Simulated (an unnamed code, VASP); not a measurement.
# InS (In2S2 bilayer, AB): VASP beside the unnamed code, part 2 of 2

Wanted: the spread between two codes on one cell, functional and k mesh. The structure shown is the start of the unnamed-code relaxation below; VASP solves that cell, so the two are compared at the walk's first step.

VASP 6.6.1 and the unnamed code.

So far: Starting point; the unnamed code: relaxation, PBE with D3(BJ).

**3. VASP: single point, PBE with D3(BJ), start cell**

Level of this step: PBE with D3(BJ); plane waves and PAW (S, In_d) (VASP).

The same cell, functional, mesh and smearing now go to VASP, with its own data sets.

Lines of VASP's logs that name or quote its potential files are left out.

INCAR reads:

```
SYSTEM = InS
PREC = Accurate
ENCUT = 400
EDIFF = 1E-06
NELM = 120
ISMEAR = -1
SIGMA = 0.05
LREAL = .FALSE.
ALGO = Normal
GGA = PE
IVDW = 12
NBANDS = 47
LORBIT = 11
LWAVE = .FALSE.
LCHARG = .FALSE.
ISIF = 2
LDIPOL = .TRUE.
IDIPOL = 3
DIPOL = 0.5 0.5 0.5
LVHAR = .TRUE.
LASPH = .TRUE.
GGA_COMPAT = .FALSE.
EFERMI = MIDGAP
NELMDL = -8
KPAR = 2
```

POSCAR reads:

```
InS
1.0
    3.9000000000      0.0000000000      0.0000000000
   -1.9500000000      3.3774990000      0.0000000000
    0.0000000000      0.0000000000     57.0251120000
S In
4 4
Direct
    0.3333333333      0.6666666667      0.3857949459
    0.3333333333      0.6666666667      0.4736957991
    0.6666666667      0.3333333333      0.5263042009
    0.6666666667      0.3333333333      0.6142050541
    0.0000000000      0.0000000000      0.4048440624
    0.0000000000      0.0000000000      0.4546466827
    0.3333333333      0.6666666667      0.5453533173
    0.3333333333      0.6666666667      0.5951559376
```

KPOINTS reads:

```
Automatic mesh
0
Gamma
12 12 1
0 0 0
```

The projector-augmented-wave data sets are S and In_d (PBE family, release 64).

On the command line:

```console
$ mpirun -np 2 vasp_std
```

Numbers of over 12 decimals in the logs are rounded to 6 here.

The log of the run:

```text
[banner, memory and clock lines left out]
running    2 mpi-ranks, on    1 nodes
 distrk:  each k-point on    1 cores,    2 groups
 distr:  one band on    1 cores,    1 groups

 POSCAR found type information on POSCAR S In
 POSCAR found :  2 types and       8 ions
 LDA part: xc-table for (Slater+PW92), standard interpolation
|                                                                             |
|           W    W    AA    RRRRR   N    N  II  N    N   GGGG   !!!           |
|           W    W   A  A   R    R  NN   N  II  NN   N  G    G  !!!           |
|           W    W  A    A  R    R  N N  N  II  N N  N  G       !!!           |
|           W WW W  AAAAAA  RRRRR   N  N N  II  N  N N  G  GGG   !            |
|           WW  WW  A    A  R   R   N   NN  II  N   NN  G    G                |
|           W    W  A    A  R    R  N    N  II  N    N   GGGG   !!!           |
|                                                                             |
|     One of the lattice vectors is very long (>50 A), but AMIN is rather     |
|     large. This can spoil convergence since charge sloshing might occur     |
|     along the long lattice vector. If problems with convergence are         |
|     observed, try to decrease AMIN to a smaller value (e.g. 0.01).          |
|     Note: This warning only applies if the self-consistency cycle is        |
|     used.                                                                   |
|                                                                             |

 POSCAR, INCAR and KPOINTS ok, starting setup
 FFT: planning ... GRIDC
 FFT: planning ... GRID_SOFT
 FFT: planning ... GRID
 WAVECAR not read
 entering main loop
       N       E                     dE             d eps       ncg     rms          rms(c)
DAV:   1     0.596420572219E+03    0.59642E+03   -0.27607E+04  2266   0.107E+03
DAV:   2     0.478479676500E+02   -0.54857E+03   -0.53761E+03  2130   0.305E+02
DAV:   3    -0.297813842636E+02   -0.77629E+02   -0.77001E+02  2349   0.144E+02
DAV:   4    -0.322964734184E+02   -0.25151E+01   -0.25070E+01  2097   0.306E+01
DAV:   5    -0.324006143339E+02   -0.10414E+00   -0.10412E+00  2588   0.599E+00
DAV:   6    -0.324046664422E+02   -0.40521E-02   -0.40520E-02  2767   0.103E+00
DAV:   7    -0.324047496594E+02   -0.83217E-04   -0.83216E-04  2868   0.147E-01
DAV:   8    -0.324047520424E+02   -0.23830E-05   -0.23832E-05  2718   0.251E-02    0.137E+01
DAV:   9    -0.307872850472E+02    0.16175E+01   -0.31856E+00  2301   0.221E+01    0.917E+00
DAV:  10    -0.308244282681E+02   -0.37143E-01   -0.21817E+00  2598   0.838E+00    0.208E+00
DAV:  11    -0.307743570341E+02    0.50071E-01   -0.32331E-01  2641   0.576E+00    0.225E+00
DAV:  12    -0.307780775726E+02   -0.37205E-02   -0.37190E-02  2148   0.951E-01    0.140E+00
DAV:  13    -0.307792018273E+02   -0.11243E-02   -0.78076E-03  2431   0.103E+00    0.877E-01
DAV:  14    -0.307788832481E+02    0.31858E-03   -0.37660E-03  2628   0.453E-01    0.258E-01
[...]
DAV:  22    -0.307789690357E+02   -0.15966E-04   -0.68067E-07  1397   0.647E-03    0.694E-03
DAV:  23    -0.307789856293E+02   -0.16594E-04   -0.33320E-07  1428   0.747E-03    0.491E-03
DAV:  24    -0.307790207108E+02   -0.35081E-04   -0.14592E-06  1511   0.132E-02    0.574E-03
DAV:  25    -0.307790267477E+02   -0.60369E-05   -0.19283E-07  1396   0.471E-03    0.517E-03
DAV:  26    -0.307790286184E+02   -0.18707E-05   -0.12571E-07  1292   0.369E-03    0.313E-03
DAV:  27    -0.307790345108E+02   -0.58925E-05   -0.11065E-07  1366   0.275E-03    0.197E-03
DAV:  28    -0.307790402029E+02   -0.56920E-05   -0.23661E-07  1407   0.178E-03    0.145E-03
DAV:  29    -0.307790404767E+02   -0.27381E-06   -0.13055E-08  1292   0.106E-03
   1 F= -.32727115E+02 E0= -.32727115E+02  d E =-.940931E-06
```

OUTCAR, selected parts (step 3):

```text
ion  position               nearest neighbor table
   1  0.333  0.667  0.386-   5 2.50   5 2.50   5 2.50
   2  0.333  0.667  0.474-   6 2.50   6 2.50   6 2.50
   3  0.667  0.333  0.526-   7 2.50   7 2.50   7 2.50
   4  0.667  0.333  0.614-   8 2.50   8 2.50   8 2.50
   5  0.000  0.000  0.405-   1 2.50   1 2.50   1 2.50   6 2.84
   6  0.000  0.000  0.455-   2 2.50   2 2.50   2 2.50   5 2.84
   7  0.333  0.667  0.545-   3 2.50   3 2.50   3 2.50   8 2.84
   8  0.333  0.667  0.595-   4 2.50   4 2.50   4 2.50   7 2.84

  LATTYP: Found a hexagonal cell.
 ALAT       =     3.9000000000
 C/A-ratio  =    14.6218235897

 Subroutine GETGRP returns: Found  6 space group operations
 (whereof  6 operations were pure point group operations)

The static configuration has the point symmetry C_3v.

 Found     19 irreducible k-points:

   k-points           NKPTS =     19   k-points in BZ     NKDIM =     19   number of bands    NBANDS=     47

   dimension x,y,z NGX =    28 NGY =   28 NGZ =  378
   dimension x,y,z NGXF=    56 NGYF=   56 NGZF=  756

   ENCUT  =  400.0 eV  29.40 Ry    5.42 a.u.   6.36  6.36 92.99*2*pi/ulx,y,z

   NELECT =      76.0000    total number of electrons

 k-points in reciprocal lattice and weights: Automatic mesh
   0.00000000  0.00000000  0.00000000       0.007
   0.08333333  0.00000000  0.00000000       0.042
   0.16666667  0.00000000  0.00000000       0.042
   0.25000000  0.00000000  0.00000000       0.042
   0.33333333  0.00000000  0.00000000       0.042
   0.41666667  0.00000000  0.00000000       0.042
   0.50000000  0.00000000  0.00000000       0.021
   0.08333333  0.08333333  0.00000000       0.042
   0.16666667  0.08333333  0.00000000       0.083
[...]
0.33333333  0.25000000  0.00000000       0.083
   0.33333333  0.33333333  0.00000000       0.014

 dipolmoment           0.000000      0.000000      0.002572 electrons x Angstroem

 average (electrostatic) potential at core
       1 -94.0645       2 -94.0914       3 -94.0526       4 -94.0294       5-103.7834
       6-103.7900       7-103.7559       8-103.7493

 E-fermi :  -2.3345

 k-point     1 :       0.0000    0.0000    0.0000
  band No.  band energies     occupation
    ...
     34      -4.3235      2.00000
     35      -4.2745      2.00000
     36      -4.2745      2.00000
     37      -3.6493      2.00000
     38      -3.0052      2.00000
     39      -1.8435      0.00011
     40      -1.3486      0.00000
     41      -0.3634      0.00000
     42      -0.2671      0.00000
     43       2.0286      0.00000
    ...

 k-point     2 :       0.0833    0.0000    0.0000
  band No.  band energies     occupation
    ...
     34      -4.4383      2.00000
     35      -4.4008      2.00000
     36      -4.3432      2.00000
     37      -3.4977      2.00000
     38      -2.9641      1.99999
     39      -1.4678      0.00000
     40      -1.0933      0.00000
     41      -0.0388      0.00000
     42       0.0518      0.00000
     43       1.6660      0.00000
    ...

 k-point     3 :       0.1667    0.0000    0.0000
  band No.  band energies     occupation
    ...
     34      -4.6465      2.00000
     35      -4.6008      2.00000
     36      -4.5257      2.00000
     37      -3.3681      2.00000
     38      -2.9952      2.00000
     39      -0.8285      0.00000
     40      -0.6313      0.00000
     41       0.3542      0.00000
     42       0.4140      0.00000
     43       1.3033      0.00000
    ...

 Edisp (eV)   -1.94807

  Total       2.17688     2.17688     1.42097     0.00000     0.00000     0.00000
  in kB       4.64322     4.64322     3.03089     0.00000     0.00000     0.00000
  external pressure =        4.11 kB  Pullay stress =        0.00 kB

  energy-cutoff  :      400.00
  volume of cell :      751.15
      direct lattice vectors                 reciprocal lattice vectors
     3.900000000  0.000000000  0.000000000     0.256410256  0.148038534  0.000000000
    -1.950000000  3.377499000  0.000000000     0.000000000  0.296077068  0.000000000
     0.000000000  0.000000000 57.025112000     0.000000000  0.000000000  0.017536134

 POSITION                                       TOTAL-FORCE (eV/Angst)
 -----------------------------------------------------------------------------------
     -0.00000      2.25167     22.00000        -0.000000     -0.000000     -0.627323
     -0.00000      2.25167     27.01256        -0.000000      0.000000      0.606918
      1.95000      1.12583     30.01256        -0.000000      0.000000     -0.605440
      1.95000      1.12583     35.02511         0.000000      0.000000      0.626844
      0.00000      0.00000     23.08628         0.000000      0.000000      0.797143
      0.00000      0.00000     25.92628        -0.000000      0.000000     -0.735705
     -0.00000      2.25167     31.09883        -0.000000      0.000000      0.732989
     -0.00000      2.25167     33.93883         0.000000      0.000000     -0.795426
 -----------------------------------------------------------------------------------
    total drift:                                0.000001     -0.000001     -0.000116

  FREE ENERGIE OF THE ION-ELECTRON SYSTEM (eV)
  ---------------------------------------------------
  free  energy   TOTEN  =       -32.7271153957 eV

  energy  without entropy=      -32.7271144547  energy(sigma->0) =      -32.72711493

 vacuum level on the upper side and lower side of the slab         2.885         2.850

 total charge
# of ion       s       p       d       tot
------------------------------------------
    1        1.346   2.376   0.000   3.722
    2        1.348   2.374   0.000   3.722
    3        1.348   2.375   0.000   3.723
    4        1.346   2.376   0.000   3.722
    5        0.839   0.690   9.903  11.432
    6        0.840   0.691   9.902  11.433
    7        0.840   0.690   9.902  11.432
    8        0.839   0.690   9.903  11.432
--------------------------------------------------
tot          8.746  12.262  39.609  60.617

[... 3 further parts left out ...]
```

**4. Side by side**

Known differences besides the potentials themselves: the unnamed code cuts the interaction across the vacuum, VASP repeats the sheet with a dipole correction (LDIPOL); the cutoff is 420 eV in the unnamed code and 400 eV in VASP. Total energies have different zeros and are not compared.

Forces (eV/Å; atoms numbered as in POSCAR):

```tsv
atom	unnamed code x, y, z	VASP x, y, z
S1	0.000, 0.000, -0.619	0.000, 0.000, -0.627
S2	0.000, 0.000, 0.599	0.000, 0.000, 0.607
S3	0.000, 0.000, -0.598	0.000, 0.000, -0.605
S4	0.000, 0.000, 0.619	0.000, 0.000, 0.627
In5	0.000, 0.000, 0.788	0.000, 0.000, 0.797
In6	0.000, 0.000, -0.727	0.000, 0.000, -0.736
In7	0.000, 0.000, 0.725	0.000, 0.000, 0.733
In8	0.000, 0.000, -0.787	0.000, 0.000, -0.795
```

The forces differ by 4.7 meV/Å r.m.s., which is 1.2 % of the r.m.s. force of 0.401 eV/Å (both taken over all components). Where the cell holds vacuum, a pressure given here is an average over it and none of the material.

**5. What came out**

| Quantity | Value |
| --- | --- |
| r.m.s. force difference (single point, PBE with D3(BJ), start cell) | 1.2 % of the r.m.s. force |

What this shows: The r.m.s. force difference is 1.2 % of the r.m.s. force (single point, PBE with D3(BJ), start cell), within the 3 % picked in this series as the mark of a large difference. How closely two codes agree says nothing of how well the functional describes the real material.

[Lines on the potential files, build, host, timing and source positions are cut from VASP's logs without a mark.]

[Logs are printed without paths, hosts, clocks, repeated set-up lines and the standing remarks that a program may print on its own settings, such as how far it seeks lower states.]

[Hosts, paths, dates, database ids (printed as entryN), source tags and the programs' standing remarks are cut or masked in the printed files.]

[VASP runs that did not converge can be left out without a line of their own.]
